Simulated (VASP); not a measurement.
# Gd2CCl2 (P-3m1) in VASP: electric field gradients with LDA

Aim: the electric field gradients of Gd2CCl2 with LDA.

All numbers are computed with VASP 6.6.1; they aren't measurements. Logs are shortened: lines on timing, memory, paths and dates and some standing lists are left out, and cuts for length are marked.

**1. The cell of the first run**

It takes space group P-3m1 (No. 164, trigonal). The conventional cell has a = 3.496 Å, b = 3.496 Å, c = 8.221 Å, α = 90.00°, β = 90.00°, γ = 120.00°. Gd (site symmetry 3m) has 3 C at 2.42 Å and 3 Cl at 2.62 Å within 3.2 Å. Within 3.2 Å of C (site symmetry -3m) lie 6 Gd at 2.42 Å. Cl (site symmetry 3m) has 3 Gd at 2.62 Å and 9 Cl at 2.98 to 3.50 Å and 3 C at 3.63 Å within 3.7 Å.

**2. Electric field gradients, LDA, collinear spin, ferromagnetic start (17.40 Å³/atom)**

Input file INCAR:

```
SYSTEM = Gd2CCl2
PREC = Accurate ; ENCUT = 520
EDIFF = 1E-8 ; ISMEAR = -1
SIGMA = 0.05 ; LREAL = .FALSE.
LASPH = .TRUE. ; NELM = 150
ALGO = Normal ; ISIF = 2
LWAVE = .FALSE. ; LCHARG = .FALSE.
ISPIN = 2 ; MAGMOM = 7 7 0 0 0
LORBIT = 11 ; LMAXMIX = 6
GGA = CA ; LEFG = .TRUE.
NBANDS = 39
```

Input file KPOINTS:

```
Automatic mesh
0
G
  10 10 4
  0 0 0
```

Input file POSCAR:

```
Gd2CCl2
1.0
    3.4960355460      0.0000000000      0.0000000000
   -1.7480177730      3.0276555954      0.0000000000
    0.0000000000      0.0000000000      8.2206520070
Gd C Cl
2 1 2
Direct
    0.3333333333      0.6666666667      0.3374798001
    0.6666666667      0.3333333333      0.6625201999
    0.0000000000      0.0000000000      0.5000000000
    0.3333333333      0.6666666667      0.8665557146
    0.6666666667      0.3333333333      0.1334442854
```

Potentials or basis: VASP PAW PBE potentials, release 64 (Gd, C, Cl).

Started as:

```
$ cat potpaw_PBE.64/Gd/POTCAR potpaw_PBE.64/C/POTCAR potpaw_PBE.64/Cl/POTCAR > POTCAR
$ mpirun -np 1 vasp_std > vasp.out
```

OUTCAR:

```text
SYSTEM = Gd2CCl2
   PREC = Accurate
   ENCUT = 520
   EDIFF = 1E-8
   ISMEAR = -1
   LREAL = .FALSE.
   LASPH = .TRUE.
   NELM = 150
   ISIF = 2
   ISPIN = 2
   LORBIT = 11
   GGA = CA

 ion  position               nearest neighbor table
   1  0.333  0.667  0.337-   3 2.42   3 2.42   3 2.42   5 2.62   5 2.62   5 2.62   2 3.35   2 3.35
                             2 3.35
   2  0.667  0.333  0.663-   3 2.42   3 2.42   3 2.42   4 2.62   4 2.62   4 2.62   1 3.35   1 3.35
                             1 3.35
   3  0.000  0.000  0.500-   1 2.42   2 2.42   2 2.42   1 2.42   2 2.42   1 2.42
   4  0.333  0.667  0.867-   2 2.62   2 2.62   2 2.62
   5  0.667  0.333  0.133-   1 2.62   1 2.62   1 2.62

  LATTYP: Found a hexagonal cell.
 ALAT       =     3.4960355460
 C/A-ratio  =     2.3514211737

  Lattice vectors:

 A1 = (   3.4960355460,   0.0000000000,   0.0000000000)
 A2 = (  -1.7480177730,   3.0276555954,   0.0000000000)
 A3 = (   0.0000000000,   0.0000000000,   8.2206520070)

Analysis of symmetry for initial positions (statically):
=====================================================================
 Subroutine PRICEL returns:
 Original cell was already a primitive cell.

 Routine SETGRP: Setting up the symmetry group for a
 hexagonal supercell.

 Subroutine GETGRP returns: Found 12 space group operations
 (whereof 12 operations were pure point group operations)
 out of a pool of 24 trial point group operations.

The static configuration has the point symmetry D_3d.

Analysis of symmetry for dynamics (positions and initial velocities):
=====================================================================
 Subroutine PRICEL returns:
 Original cell was already a primitive cell.

 Routine SETGRP: Setting up the symmetry group for a
 hexagonal supercell.
[... 2205 lines left out ...]

  FORCE on cell =-STRESS in cart. coord.  units (eV):
  Direction    XX          YY          ZZ          XY          YZ          ZX
  --------------------------------------------------------------------------------------
  -------------------------------------------------------------------------------------
  Total        9.4422244      9.4422244      9.4388050      0.0000000      0.0000000      0.0000000
  in kB      173.8586579    173.8586579    173.7956977      0.0000000      0.0000000      0.0000000
  external PRESSURE =     173.8376711 kB  Pullay stress =       0.0000000 kB

 VOLUME and BASIS-vectors are now :
 -----------------------------------------------------------------------------
  energy-cutoff  :      520.00
  volume of cell :       87.01
      direct lattice vectors                 reciprocal lattice vectors
     3.496035546  0.000000000  0.000000000     0.286038282  0.165144279  0.000000000
    -1.748017773  3.027655595  0.000000000     0.000000000  0.330288558  0.000000000
     0.000000000  0.000000000  8.220652007     0.000000000  0.000000000  0.121644852

 POSITION                                       TOTAL-FORCE (eV/Angst)
 -----------------------------------------------------------------------------------
     -0.00000      2.01844      2.77430         0.000000     -0.000000     -0.015442
      1.74802      1.00922      5.44635        -0.000000      0.000000      0.015442
      0.00000      0.00000      4.11033        -0.000000      0.000000     -0.000000
     -0.00000      2.01844      7.12365         0.000000      0.000000      0.043239
      1.74802      1.00922      1.09700        -0.000000      0.000000     -0.043239
 -----------------------------------------------------------------------------------
    total drift:                                0.000000     -0.000000     -0.000000

  FREE ENERGIE OF THE ION-ELECTRON SYSTEM (eV)
  ---------------------------------------------------
  free  energy   TOTEN  =       -44.8499182259 eV

  energy  without entropy=      -44.8444350619  energy(sigma->0) =      -44.84717664

 Electric field gradients (V/A^2)
---------------------------------------------------------------------
 ion       V_xx      V_yy      V_zz      V_xy      V_xz      V_yz
---------------------------------------------------------------------
   1       4.784     4.785    -9.569     0.001    -0.000     0.000
   2       4.784     4.785    -9.569     0.001    -0.000     0.000
   3       0.167     0.167    -0.333     0.000     0.000    -0.000
   4       0.862     0.863    -1.725     0.001     0.000    -0.000
   5       0.862     0.863    -1.725     0.001     0.000    -0.000
---------------------------------------------------------------------

 Electric field gradients after diagonalization (V/A^2)
 (convention: |V_zz| > |V_xx| > |V_yy|)
----------------------------------------------------------------------
 ion       V_xx      V_yy      V_zz     asymmetry (V_yy - V_xx)/ V_zz
----------------------------------------------------------------------
   1       4.786     4.783    -9.569       0.000
   2       4.786     4.783    -9.569       0.000
   3       0.167     0.166    -0.333       0.001
   4       0.863     0.862    -1.725       0.001
   5       0.863     0.862    -1.725       0.001
----------------------------------------------------------------------

           NMR quadrupolar parameters

 Cq : quadrupolar parameter    Cq=e*Q*V_zz/h
 eta: asymmetry parameters     (V_yy - V_xx)/ V_zz
 Q  : nuclear electric quadrupole moment in mb (millibarn)
----------------------------------------------------------------------
 ion       Cq(MHz)       eta       Q (mb)
----------------------------------------------------------------------
   1      -0.023       0.000       1.000
   2      -0.023       0.000       1.000
   3      -0.001       0.001       1.000
   4      -0.004       0.001       1.000
   5      -0.004       0.001       1.000
----------------------------------------------------------------------

 total charge

# of ion       s       p       d       f       tot
--------------------------------------------------
    1        2.043   5.642   0.650   7.010  15.345
    2        2.043   5.642   0.650   7.010  15.345
    3        0.876   1.477   0.000   0.000   2.353
    4        1.593   3.544   0.000   0.000   5.138
    5        1.593   3.544   0.000   0.000   5.138
--------------------------------------------------
tot          8.148  19.850   1.301  14.020  43.318

 magnetization (x)

# of ion       s       p       d       f       tot
--------------------------------------------------
    1       -0.002  -0.055   0.092   6.758   6.793
    2       -0.002  -0.055   0.092   6.758   6.793
    3       -0.012  -0.076   0.000   0.000  -0.089
    4       -0.001  -0.008   0.000   0.000  -0.009
    5       -0.001  -0.008   0.000   0.000  -0.009
--------------------------------------------------
tot         -0.017  -0.203   0.184  13.516  13.479
```

stdout:

```text
POSCAR found type information on POSCAR GdC Cl
 POSCAR found :  3 types and       5 ions
 scaLAPACK will be used
 -----------------------------------------------------------------------------
|                                                                             |
|                                                                             |
|     You enforced a specific xc type in the INCAR file but a different       |
|     I HOPE YOU KNOW WHAT YOU ARE DOING!                                     |
|                                                                             |
 -----------------------------------------------------------------------------

 LDA part: xc-table for (Slater(with rela. corr.)+CA(PZ))
 , standard interpolation
 POSCAR, INCAR and KPOINTS ok, starting setup
 FFT: planning ... GRIDC
 FFT: planning ... GRID_SOFT
 FFT: planning ... GRID
 WAVECAR not read
 entering main loop
ion   1

ion   2

ion   3

ion   4

ion   5
```

It took 32 min on 1 thread of Intel Xeon Platinum 8259CL at 2.50GHz (Skylake/Cascade Lake), shared host; peak memory 0.4 GiB.

What came out:

```yaml
Free_energy: -44.8499 eV
Pressure: 17.4 GPa
Largest_force: 0.043 eV/Å
Band_gap_on_the_k_mesh: zero (filled and empty bands overlap)
Net_moment: 14.00 μB per cell
Site_moments: Gd +6.79; C -0.09; Cl -0.01 μB
Largest_electric_field_gradient_by_atom: Gd -9.6; C -0.3; Cl -1.7 V/Å²
Valence_electrons_inside_the_program's_atomic_spheres: Gd 15.35; C 2.35; Cl 5.14
```

Forces in eV/Å, atoms in the order of the input:
```
Gd   0.000  0.000 -0.015
Gd   0.000  0.000  0.015
C    0.000  0.000  0.000
Cl   0.000  0.000  0.043
Cl   0.000  0.000 -0.043
```

Electric field gradients, principal values (V/Å²):
```tsv
atom	least	middle	greatest (by size)
1 Gd	4.783	4.786	-9.569
2 Gd	4.783	4.786	-9.569
3 C	0.166	0.167	-0.333
4 Cl	0.862	0.863	-1.725
5 Cl	0.862	0.863	-1.725
```

Caveat: the cell stands under pressure; without QUAD_EFG the Cq values of the log hold for a quadrupole moment of 1 mb, not for the nuclei; the PAW data sets were made with another functional, which shifts forces and pressure a little; spin-orbit coupling is left out, which moves the levels of the heavy elements; semilocal functionals describe open f shells poorly, which spoils levels, moments and volumes. With open d or f shells a metallic result of LDA can be an artefact of self-interaction; +U or a hybrid may open a gap.
